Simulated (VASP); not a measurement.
Level of theory: LDA (Ceperley-Alder, Perdew-Zunger), VASP's LDA PAW potentials (set 64) (plane waves; VASP 6.6.1).

Input for VASP

### INCAR
```
SYSTEM = Mg2Sn
PREC = Accurate
ENCUT = 300
EDIFF = 1E-6
NELM = 100
ALGO = Normal
LREAL = .FALSE.
LASPH = .TRUE.
ISMEAR = -1
SIGMA = 0.01
LMAXMIX = 4
LWAVE = .FALSE.
LCHARG = .FALSE.
ISIF = 3
IBRION = 2
NSW = 50
EDIFFG = -0.01
```

File POSCAR:
```
Mg2Sn
1.0
  0.0000000000   3.3658040000   3.3658040000
  3.3658040000   0.0000000000   3.3658040000
  3.3658040000   3.3658040000   0.0000000000
Mg Sn
2 1
Cartesian
  1.6829020000   1.6829020000   1.6829020000
  5.0487060000   5.0487060000   5.0487060000
  0.0000000000   0.0000000000   0.0000000000
```

KPOINTS:
```
Automatic mesh
0
Gamma
5 5 5
0 0 0
```

POTCAR, in this order: Mg Sn_d (LDA.64 set). Program: vasp_std.

At this cut-off the stress carries a Pulay error, which pulls relaxed volumes low. Energy and stress use the plane-wave basis of the starting cell.

Task: Predict the energy per atom (σ→0), volume per atom.

Result: 
energy per atom (σ→0): -2.956 eV/atom
volume per atom: 24.40 Å^3/atom

**OSZICAR**
```
...
       N       E                     dE             d eps       ncg     rms          rms(c)
DAV:   1    -0.886839374925E+01   -0.67882E-03   -0.12772E-02   320   0.190E+00    0.129E-01
DAV:   2    -0.886787691605E+01    0.51683E-03   -0.10040E-03   315   0.528E-01    0.586E-02
DAV:   3    -0.886777450970E+01    0.10241E-03   -0.20780E-04   315   0.233E-01    0.125E-02
DAV:   4    -0.886776741790E+01    0.70918E-05   -0.61333E-06   355   0.206E-02    0.406E-03
DAV:   5    -0.886776608257E+01    0.13353E-05   -0.36494E-07   145   0.608E-03    0.115E-03
DAV:   6    -0.886776590898E+01    0.17358E-06   -0.22785E-07   135   0.639E-03
   3 F= -.88677659E+01 E0= -.88673381E+01  d E =-.172787E-01
```

The structure is a typed Mg2Sn crystal. This run relaxes it. Symmetry was kept, so distortions that lower it aren't found. The run is one of a series of settings (EDIFFG = -0.01, IBRION = 2, ISIF = 3, NSW = 50 against the base run), some of them coarse on purpose.
